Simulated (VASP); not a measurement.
# CF₄: constrained molecular dynamics

CF₄, molecule in box, 5 atoms in the cell. PBE, constrained or biased molecular dynamics; PAW potentials F, C (PBE set).

Held coordinates: R 5 2.

## Input

INCAR:
```
PREC = Normal ; EDIFF = 1E-5
LREAL = F ; ALGO = Normal
NELMIN = 4 ; ISYM = 0
LWAVE = F ; LCHARG = F
IBRION = 0 ; ISIF = 2
TEBEG = 350 ; POTIM = 1.0
RANDOM_SEED = 193424 0 0 ; ENCUT = 400
ISMEAR = 0 ; SIGMA = 0.02
MDALGO = 2 ; SMASS = 0
LBLUEOUT = T ; NSW = 40
```

KPOINTS:
```
k-points
0
Gamma
  1 1 1
```

ICONST:
```
R 5 2 0
R 5 1 7
A 2 5 1 7
M 5 2 1 7
P 5 2 5 1 7
W 5 2 1.58 9 14 7
cX 5 7
X 2 7
```

POSCAR:
```
CF4
1.0
    8.5000000000      0.0000000000      0.0000000000
    0.0000000000      8.0000000000      0.0000000000
    0.0000000000      0.0000000000      8.0000000000
F C
4 1
Direct
    0.3819058800      0.4771000100      0.6222312500
    0.6180941200      0.4112750000      0.5510562600
    0.4273294100      0.3756875000      0.3777687500
    0.5050470600      0.6243125000      0.4389562500
    0.4830941200      0.4721000000      0.4975062500
```

Commands:
```
cat potpaw_PBE.64/F/POTCAR potpaw_PBE.64/C/POTCAR > POTCAR
mpirun -np 1 vasp_gam > vasp.out
```

## Result

- Mean force dA/dxi (eV per unit): -0.88

The thermostat is set to 350 K; after its first fifth the run averages 381 K.

The constraints are off by 4.9e-06 at most, with SHAKETOL = 1e-05.

ICONST:
```
R 5 2 0
R 5 1 7
A 2 5 1 7
M 5 2 1 7
P 5 2 5 1 7
W 5 2 1.58 9 14 7
cX 5 7
X 2 7
```

REPORT:
```
MDALGO =   2
               SCALING =       0
                 CNEXP =     9.000   14.000
           EQUI_REGIME =      0
          SHAKEMAXITER =      1000
              SHAKETOL =   0.100000E-04
          SHAKETOLSOFT =   0.100000E-04
              SHAKESCA =    2.00000000
           RANDOM_SEED =            193424                0                0

   original number of atomic DOF:         12
   number of independent constraints:      1
   number of active DOF:                  11

========================================
         MD step No.       1
========================================

  Atomic velocities initialized by STEP_tb

  >Monit_coord
   mc> R          1.31794
   mc> A          1.91061
   mc> M          0.76094
   mc> P          1.00002
   mc> W          0.87343
   mc> cX         4.10630
   mc> X          0.61809

  SHAKE converged in   12 steps

  >Const_coord
   cc> R    1.31798   1.31798  0.265295E-05

  >Blue_moon
        lambda        |z|^(-1/2)    GkT           |z|^(-1/2)*(lambda+GkT)
   b_m> -0.414200E+01  0.271269E+01 -0.295336E-13 -0.112359E+02

  >Energies
                    E_tot             E_pot             E_kin               EPS                ES
[... 57 lines left out ...]
   mc> M          0.75467
   mc> P          1.03400
   mc> W          0.87343
   mc> cX         4.07454
   mc> X          0.61451

  SHAKE converged in    8 steps

  >Const_coord
   cc> R    1.31798   1.31798  0.431766E-05

  >Blue_moon
        lambda        |z|^(-1/2)    GkT           |z|^(-1/2)*(lambda+GkT)
   b_m> -0.418242E+00  0.271269E+01  0.134239E-13 -0.113456E+01

  >Energies
                    E_tot             E_pot             E_kin               EPS                ES
   e_b>   -0.25412327E+02   -0.25508212E+02    0.22317900E+00    0.53315607E-02   -0.13239384E+00

  >Temperature
               T_sim     T_inst
   tmprt>    350.000    470.885

  >Thermostat:
           s(n+1) sdot(n+1)      s(n)   sdot(n)        Qs
   s_b>  -0.37710   0.02485  -0.39905   0.01906   0.00392

           RANDOM_SEED =            193424               30                0
```

Limits: the run is only 0.04 ps long, so its averages are rough.

VASP 6.6.1 took 84 s on 1 core (Intel Xeon Platinum 8488C (Sapphire Rapids)), a shared host.
